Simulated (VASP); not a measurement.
VASP runs on KAg₂AsO₄ (space group I-42m) share one base input (PBEsol GGA, plane waves, VASP's PBE PAW potentials (set 64)) and change the settings named in each case.

File KPOINTS:
```
Automatic mesh
0
Gamma
5 5 5
0 0 0
```

File POSCAR:
```
KAg2AsO4
1
   -3.0037450000     3.0037450000     3.6043250000
    3.0037450000    -3.0037450000     3.6043250000
    3.0037450000     3.0037450000    -3.6043250000
K Ag As O
1 2 1 4
Direct
  0.5000000000   0.5000000000   0.0000000000
  0.7500000000   0.2500000000   0.5000000000
  0.2500000000   0.7500000000   0.5000000000
  0.0000000000   0.0000000000   0.0000000000
  0.6944300000   0.0304300000   0.0000000000
  0.9695700000   0.9695700000   0.6640000000
  0.0304300000   0.6944300000   0.0000000000
  0.3055700000   0.3055700000   0.3360000000
```

**INCAR**
```
SYSTEM = KAg2AsO4
PREC = Accurate
ENCUT = 400
EDIFF = 1E-6
NELM = 100
ALGO = Normal
LREAL = .FALSE.
LASPH = .TRUE.
ISMEAR = -1
SIGMA = 0.02
GGA = PS
LMAXMIX = 4
LWAVE = .FALSE.
LCHARG = .FALSE.
ISIF = 2
```

POTCAR, in this order: K_sv Ag As O (PBE.64 set). Program: vasp_std.

| change | E(σ→0) (eV/atom) | pressure (GPa) | largest force (eV/Å) | gap on the mesh (eV) | −TS (eV) |
|---|---|---|---|---|---|
| base run | -5.1969 | -7.48 | 0.085 | 0.13 | -0.0002 |
| GGA removed, POTCAR K_sv Ag As O (LDA.64 set) | -5.5690 | -11.17 | 0.274 | 0.09 | -0.0003 |
| GGA_COMPAT = .FALSE., LNONCOLLINEAR = .TRUE., LSORBIT = .TRUE., MAGMOM = 0.0 0.0 0.0 0.0 0.0 0.0 0.0 0.0 0.0 0.0 0.0 0.0 0.0 0.0 0.0 0.0 0.0 0.0 0.0 0.0 0.0 0.0 0.0 0.0, program vasp_ncl | … | … | … | … | … |
| KPOINTS 6×6×6 Γ-centred mesh | … | … | … | … | … |

Question: What belongs in the gaps?

Answer: 
- GGA_COMPAT = .FALSE., LNONCOLLINEAR = .TRUE., LSORBIT = .TRUE., MAGMOM = 0.0 0.0 0.0 0.0 0.0 0.0 0.0 0.0 0.0 0.0 0.0 0.0 0.0 0.0 0.0 0.0 0.0 0.0 0.0 0.0 0.0 0.0 0.0 0.0, program vasp_ncl, E(σ→0) (eV/atom): -5.2036
- GGA_COMPAT = .FALSE., LNONCOLLINEAR = .TRUE., LSORBIT = .TRUE., MAGMOM = 0.0 0.0 0.0 0.0 0.0 0.0 0.0 0.0 0.0 0.0 0.0 0.0 0.0 0.0 0.0 0.0 0.0 0.0 0.0 0.0 0.0 0.0 0.0 0.0, program vasp_ncl, pressure (GPa): -7.50
- GGA_COMPAT = .FALSE., LNONCOLLINEAR = .TRUE., LSORBIT = .TRUE., MAGMOM = 0.0 0.0 0.0 0.0 0.0 0.0 0.0 0.0 0.0 0.0 0.0 0.0 0.0 0.0 0.0 0.0 0.0 0.0 0.0 0.0 0.0 0.0 0.0 0.0, program vasp_ncl, largest force (eV/Å): 0.083
- GGA_COMPAT = .FALSE., LNONCOLLINEAR = .TRUE., LSORBIT = .TRUE., MAGMOM = 0.0 0.0 0.0 0.0 0.0 0.0 0.0 0.0 0.0 0.0 0.0 0.0 0.0 0.0 0.0 0.0 0.0 0.0 0.0 0.0 0.0 0.0 0.0 0.0, program vasp_ncl, gap on the mesh (eV): 0.11
- GGA_COMPAT = .FALSE., LNONCOLLINEAR = .TRUE., LSORBIT = .TRUE., MAGMOM = 0.0 0.0 0.0 0.0 0.0 0.0 0.0 0.0 0.0 0.0 0.0 0.0 0.0 0.0 0.0 0.0 0.0 0.0 0.0 0.0 0.0 0.0 0.0 0.0, program vasp_ncl, −TS (eV): -0.0002
- KPOINTS 6×6×6 Γ-centred mesh, E(σ→0) (eV/atom): -5.1971
- KPOINTS 6×6×6 Γ-centred mesh, pressure (GPa): -7.49
- KPOINTS 6×6×6 Γ-centred mesh, largest force (eV/Å): 0.084
- KPOINTS 6×6×6 Γ-centred mesh, gap on the mesh (eV): 0.07
- KPOINTS 6×6×6 Γ-centred mesh, −TS (eV): -0.0002

Energies of different potentials or functionals have different zeros. At this cut-off the stress carries a Pulay error, which pulls relaxed volumes low.

The structure comes from a computed database's KAg2AsO4 entry (I-42m); how it stands against other phases isn't given here. The cell was not relaxed at this level, forces remain on its atoms, and it may have been scaled.
